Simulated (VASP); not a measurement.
# TbTl (Fm-3m) in VASP: further runs, part 2 of 2

VASP 6.6.1. Earlier steps stand in the parts before.

**4. Relaxation of cell and atoms, PBE**

File INCAR:

```
SYSTEM = TbTl
PREC = Accurate
ENCUT = 500
EDIFF = 1E-7
ISMEAR = 0
SIGMA = 0.1
LREAL = .FALSE.
LASPH = .TRUE.
NELM = 200
ALGO = Normal
ISIF = 3
LWAVE = .FALSE.
LCHARG = .FALSE.
GGA = PE
IBRION = 2
NSW = 90
EDIFFG = -0.04
GGA_COMPAT = .FALSE.
NELMIN = 4
LMAXMIX = 6
```

File KPOINTS:

```
Automatic mesh
0
G
  6 6 6
  0 0 0
```

File POSCAR:

```
TbTl
1.0
    0.0000000000      2.9882167500      2.9882167500
    2.9882167500      0.0000000000      2.9882167500
    2.9882167500      2.9882167500      0.0000000000
Tb Tl
1 1
Direct
    0.0000000000      0.0000000000      0.0000000000
    0.5000000000      0.5000000000      0.5000000000
```

Potentials or basis: VASP PAW PBE potentials, release 64 (Tb_3, Tl_d), 4f in core.

Started as:

```sh
cat potpaw_PBE.64/Tb_3/POTCAR potpaw_PBE.64/Tl_d/POTCAR > POTCAR
mpirun -np 1 vasp_std > vasp.out
```

OUTCAR:

```text
SYSTEM = TbTl
   PREC = Accurate
   ENCUT = 500
   EDIFF = 1E-7
   ISMEAR = 0
   LREAL = .FALSE.
   LASPH = .TRUE.
   NELM = 200
   ISIF = 3
   GGA = PE
   IBRION = 2
   NSW = 90
   EDIFFG = -0.04
   NELMIN = 4

 ion  position               nearest neighbor table
   1  0.000  0.000  0.000-   2 2.99   2 2.99   2 2.99   2 2.99   2 2.99   2 2.99
   2  0.500  0.500  0.500-   1 2.99   1 2.99   1 2.99   1 2.99   1 2.99   1 2.99

  LATTYP: Found a face centered cubic cell.
 ALAT       =     5.9764335000

  Lattice vectors:

 A1 = (   0.0000000000,   2.9882167500,   2.9882167500)
 A2 = (   2.9882167500,   0.0000000000,   2.9882167500)
 A3 = (   2.9882167500,   2.9882167500,   0.0000000000)

Analysis of symmetry for initial positions (statically):
=====================================================================
 Subroutine PRICEL returns:
 Original cell was already a primitive cell.

 Routine SETGRP: Setting up the symmetry group for a
 face centered cubic supercell.

 Subroutine GETGRP returns: Found 48 space group operations
 (whereof 48 operations were pure point group operations)
 out of a pool of 48 trial point group operations.

The static configuration has the point symmetry O_h .

Analysis of symmetry for dynamics (positions and initial velocities):
=====================================================================
[... 122 lines left out ...]
  volume/ion in A,a.u.               =      26.68       180.07
  Fermi-wavevector in a.u.,A,eV,Ry     =   1.218410  2.302462 20.198177  1.484524
  Thomas-Fermi vector in A             =   2.353698
   LORBIT       =      0    0 simple, 1 ext, 2 COOP (PROOUT), +10 PAW based schemes
   GGA     = PE    functional components
   LHFCALC =     F    Hartree Fock is set to
   AEXX    =    0.0000 exact exchange contribution
   IVDW    =     0    specifies the selected vdW correction
   LEPSILON=     F    determine dielectric tensor
   LRPA    =     F    only Hartree local field effects (RPA)
 conjugate gradient relaxation of ions
 non-spin polarized calculation
 Gauss-broadening in eV      SIGMA  =   0.10
  energy-cutoff  :      500.00
  volume of cell :       53.37
 maximum number of plane-waves:      1363
   NGX = 15   NGY = 15   NGZ = 15

--------------------------------------- Ionic step        1  -------------------------------------------

 number of electron      22.0000003 magnetization

 Free energy of the ion-electron system (eV)
  ---------------------------------------------------
  ext. energy  EPLUGINS =         0.00000000
  ---------------------------------------------------
  free energy    TOTEN  =        -6.69137394 eV

  energy without entropy =       -6.67849458  energy(sigma->0) =       -6.68493426

 E-fermi :   5.5091     XC(G=0): -10.5453

 val. band max:        5.4697684991   @ k =   0.5000   0.1667   0.0000
 cond. band min:       5.5658787536   @ k =   0.3333   0.0000   0.0000
 fundamental gap:      0.0961102545
 Fermi energy:         5.5091150294
[... 652 lines left out ...]
--------------------------------------- Ionic step        3  -------------------------------------------

 number of electron      22.0000006 magnetization

 Free energy of the ion-electron system (eV)
  ---------------------------------------------------
  ext. energy  EPLUGINS =         0.00000000
  ---------------------------------------------------
  free energy    TOTEN  =        -6.95032341 eV

  energy without entropy =       -6.93439528  energy(sigma->0) =       -6.94235935

 E-fermi :   4.3629     XC(G=0):  -9.8274

 val. band max:        4.3427899383   @ k =   0.5000   0.1667   0.0000
 cond. band min:       4.4124165844   @ k =   0.1667   0.1667   0.0000
 fundamental gap:      0.0696266460
 Fermi energy:         4.3629322272
[... 315 lines left out ...]
  FREE ENERGIE OF THE ION-ELECTRON SYSTEM (eV)
  ---------------------------------------------------
  free  energy   TOTEN  =        -6.9503234121 eV

  energy  without entropy=       -6.9343952810  energy(sigma->0) =       -6.94235935

 reached required accuracy - stopping structural energy minimisation
```

It took 32 s on 1 thread of Intel Xeon 8259CL, shared host; peak memory 0.19 GiB.

Results:

| Item | Value |
| --- | --- |
| Free energy | -6.9503 eV |
| Relaxed volume | 31.18 Å³/atom |
| Relaxed cell | a = 4.451 Å, b = 4.451 Å, c = 4.451 Å, α = 60.00°, β = 60.00°, γ = 60.00° |
| Space group after relaxing (to 0.1 Å) | Fm-3m (No. 225) |
| Energy gained by relaxing | 129.5 meV/atom |
| Ionic steps | 3 |
| Pressure after relaxing | 0.0 GPa |
| Band gap on the k mesh | zero (bands 11 and 12 overlap by 2.00 eV) |

The path:
```
step  energy change (eV)  largest force (eV/Å)  pressure (GPa)  volume (Å³)
   1              0.0000                0.0000           10.62        53.37
   2             -0.1896                0.0000           -3.50        68.23
   3             -0.2589                0.0000            0.02        62.36
```

Final structure:
```
CELL_PARAMETERS angstrom
0.00000 3.14744 3.14744
3.14744 0.00000 3.14744
3.14744 3.14744 0.00000
ATOMIC_POSITIONS crystal
Tb 0.00000 0.00000 0.00000
Tl 0.50000 0.50000 0.50000
```

Caveat: the volume moved by over 15 % at a fixed basis, so the end points are rough; spin-orbit coupling is left out, which moves the levels of the heavy elements; the 4f electrons are frozen in the core, so they carry no moment and show no levels.

**5. Single point, PBE**

This run uses another cell than the first one, of 31.15 Å³/atom.

File INCAR:

```
SYSTEM = TbTl
PREC = Accurate
ENCUT = 500
EDIFF = 1E-6
ISMEAR = 0
SIGMA = 0.1
LREAL = .FALSE.
LASPH = .TRUE.
NELM = 200
ALGO = Normal
ISIF = 2
LWAVE = .FALSE.
LCHARG = .TRUE.
GGA = PE
LELF = .TRUE.
LVHAR = .TRUE.
NBANDS = 18
GGA_COMPAT = .FALSE.
LMAXMIX = 6
```

File KPOINTS:

```
Automatic mesh
0
G
  16 16 16
  0 0 0
```

File POSCAR:

```
TbTl
1.0
    0.0000000000      3.1464763730      3.1464763730
    3.1464763730      0.0000000000      3.1464763730
    3.1464763730      3.1464763730      0.0000000000
Tb Tl
1 1
Direct
    0.0000000000      0.0000000000      0.0000000000
    0.5000000000      0.5000000000      0.5000000000
```

Started as:

```sh
cat potpaw_PBE.64/Tb_3/POTCAR potpaw_PBE.64/Tl_d/POTCAR > POTCAR
mpirun -np 1 vasp_std > vasp.out
```

Wall time 77 s (1 thread of Intel Xeon 8259CL, shared host); peak memory 0.3 GiB.

Results (log left out):

* Free energy: -6.9486 eV
* Pressure: 0.0 GPa
* Band gap on the k mesh: zero (bands 11 and 12 overlap by 2.40 eV)

Levels at points of the mesh, in eV from the Fermi level:
```
           k point  band 7  band 8  band 9  band 10  band 11  band 12  band 13  band 14  band 15  band 16
(0.00, 0.00, 0.00)  -11.30  -11.30   -8.00     1.68     1.68     1.68     2.70     2.70     3.80     3.80
(0.50, 0.00, 0.00)  -11.23  -11.23   -5.93    -3.05    -0.32    -0.32     3.03     3.03     3.33     4.73
(0.50, 0.50, 0.00)  -11.19  -11.19   -6.41    -1.27     0.30     1.55     1.55     3.41     3.66     3.66
```

Caveat: spin-orbit coupling is left out, which moves the levels of the heavy elements; the 4f electrons are frozen in the core, so they carry no moment and show no levels.

**6. Relaxation of cell and atoms, PBE**

This run uses another cell than the first one, of 31.04 Å³/atom.

File INCAR:

```
PREC = Accurate
ENCUT = 500
EDIFF = 1E-7
ISMEAR = 0
SIGMA = 0.1
LREAL = False
LASPH = True
NELM = 200
ALGO = Normal
ISIF = 3
LWAVE = False
LCHARG = False
GGA = PE
IBRION = 2
NSW = 100
EDIFFG = -0.01
GGA_COMPAT = False
NELMIN = 4
LMAXMIX = 6
```

File KPOINTS:

```
regular mesh
0
Gamma
  16 16 16
```

File POSCAR:

```
TbTl
1.0
    0.0000000000      3.1428298386      3.1428298386
    3.1428298386      0.0000000000      3.1428298386
    3.1428298386      3.1428298386      0.0000000000
Tb Tl
1 1
Direct
    0.0000000000      0.0000000000      0.0000000000
    0.5000000000      0.5000000000      0.5000000000
```

Potentials or basis: VASP PAW PBE potentials, release 64 (Tb_3, Tl_d), 4f in core.

Started as:

```sh
cat potpaw_PBE.64/Tb_3/POTCAR potpaw_PBE.64/Tl_d/POTCAR > POTCAR
mpirun -np 1 vasp_std > vasp.out
```

OUTCAR:

```text
PREC = Accurate
   ENCUT = 500
   EDIFF = 1E-7
   ISMEAR = 0
   LREAL = False
   LASPH = True
   NELM = 200
   ISIF = 3
   GGA = PE
   IBRION = 2
   NSW = 100
   EDIFFG = -0.01
   NELMIN = 4

 ion  position               nearest neighbor table
   1  0.000  0.000  0.000-   2 3.14   2 3.14   2 3.14   2 3.14   2 3.14   2 3.14
   2  0.500  0.500  0.500-   1 3.14   1 3.14   1 3.14   1 3.14   1 3.14   1 3.14

  LATTYP: Found a face centered cubic cell.
 ALAT       =     6.2856596772

  Lattice vectors:

[... 659 lines left out ...]
     12       6.0995      0.00000
     13       6.2081      0.00000
     14       6.7628      0.00000
     15       7.9461      0.00000

 [... further k-points ...]
[... 5 lines left out ...]
  --------------------------------------------------------------------------------------
  -------------------------------------------------------------------------------------
  Total       -0.0159902     -0.0159902     -0.0159902     -0.0000000      0.0000000      0.0000000
  in kB       -0.4111622     -0.4111622     -0.4111622     -0.0000000      0.0000000      0.0000000
  external PRESSURE =      -0.4111622 kB  Pullay stress =       0.0000000 kB

 VOLUME and BASIS-vectors are now :
 -----------------------------------------------------------------------------
  energy-cutoff  :      500.00
  volume of cell :       62.31
      direct lattice vectors                 reciprocal lattice vectors
    -0.000000000  3.146589092  3.146589092    -0.158902223  0.158902223  0.158902223
     3.146589092 -0.000000000  3.146589092     0.158902223 -0.158902223  0.158902223
     3.146589092  3.146589092 -0.000000000     0.158902223  0.158902223 -0.158902223

 POSITION                                       TOTAL-FORCE (eV/Angst)
 -----------------------------------------------------------------------------------
      0.00000      0.00000      0.00000         0.000000     -0.000000     -0.000000
      3.14659      3.14659      3.14659        -0.000000      0.000000      0.000000
 -----------------------------------------------------------------------------------
    total drift:                                0.000000     -0.000000      0.000000

  FREE ENERGIE OF THE ION-ELECTRON SYSTEM (eV)
  ---------------------------------------------------
  free  energy   TOTEN  =        -6.9485485905 eV

  energy  without entropy=       -6.9287106585  energy(sigma->0) =       -6.93862962

 reached required accuracy - stopping structural energy minimisation
```

OSZICAR:

```text
N       E                     dE             d eps       ncg     rms          rms(c)
DAV:   1     0.894758161430E+02    0.89476E+02   -0.10861E+04  4358   0.129E+03
[... 14 lines left out ...]
DAV:   1    -0.695098756240E+01   -0.24953E-02   -0.46199E-02  4350   0.180E+00    0.338E-01
DAV:   2    -0.694891899591E+01    0.20686E-02   -0.52676E-03  4455   0.547E-01    0.980E-02
DAV:   3    -0.694857697434E+01    0.34202E-03   -0.95172E-04  5092   0.247E-01    0.616E-02
DAV:   4    -0.694855298199E+01    0.23992E-04   -0.76412E-05  5582   0.583E-02    0.306E-02
DAV:   5    -0.694854930245E+01    0.36795E-05   -0.76635E-06  4644   0.209E-02    0.742E-03
DAV:   6    -0.694854858873E+01    0.71372E-06   -0.10368E-06  5246   0.797E-03    0.795E-04
DAV:   7    -0.694854859047E+01   -0.17403E-08   -0.28445E-08  2588   0.160E-03
   2 F= -.69485486E+01 E0= -.69386296E+01  d E =-.562237E-04
```

Run time: 1.9 min. Hardware: 1 thread of Intel Xeon 8259CL, shared host; peak memory 0.29 GiB.

What came out:

- Free energy: -6.9485 eV
- Relaxed volume: 31.15 Å³/atom
- Relaxed cell: a = 4.450 Å, b = 4.450 Å, c = 4.450 Å, α = 60.00°, β = 60.00°, γ = 60.00°
- Space group after relaxing (to 0.1 Å): Fm-3m (No. 225)
- Energy gained by relaxing: 0.0 meV/atom
- Ionic steps: 2
- Pressure after relaxing: 0.0 GPa
- Band gap on the k mesh: zero (bands 11 and 12 overlap by 2.40 eV)

Final structure:
```
Tb Tl
1.0
     0.00000    3.14659    3.14659
     3.14659    0.00000    3.14659
     3.14659    3.14659    0.00000
Tb Tl
1 1
Direct
  0.00000 0.00000 0.00000
  0.50000 0.50000 0.50000
```

Caveat: spin-orbit coupling is left out, which moves the levels of the heavy elements; the 4f electrons are frozen in the core, so they carry no moment and show no levels.

**7. Overview**

| task | cell | k mesh | gap on the mesh (eV) | pressure (GPa) | relaxed volume (Å³/atom) |
| --- | --- | --- | --- | --- | --- |
| single point | a = 4.226 Å, angles 60.0°, 2 atoms | 6 × 6 × 6 | none | 10.6 | - |
| single point | a = 4.445 Å, angles 60.0°, 2 atoms | 6 × 6 × 6 | none | 0.2 | - |
| relaxation of cell and atoms | relaxed from a = 4.226 Å, angles 60.0°, 2 atoms | 6 × 6 × 6 | none | 0.0 | 31.18 |
| single point | a = 4.450 Å, angles 60.0°, 2 atoms | 16 × 16 × 16 | none | 0.0 | - |
| relaxation of cell and atoms | relaxed from a = 4.445 Å, angles 60.0°, 2 atoms | 16 × 16 × 16 | none | 0.0 | 31.15 |

Alike in all rows: level PBE; potentials or basis VASP PAW PBE potentials, release 64 (Tb_3, Tl_d), 4f in core; no spin polarisation; cutoff (eV) 500; smearing gaussian 0.1 eV.

Caveats: spin-orbit coupling is left out, which moves the levels of the heavy elements; the 4f electrons are frozen in the core, so they carry no moment and show no levels; the cell stands under pressure (at least some runs); the volume moved by over 15 % at a fixed basis, so the end points are rough (at least some runs).

Total energies depend on the potentials used, so only differences within one code and one set of settings carry meaning.

The gap in the log of VASP goes by the Fermi energy; the results here count the filled bands.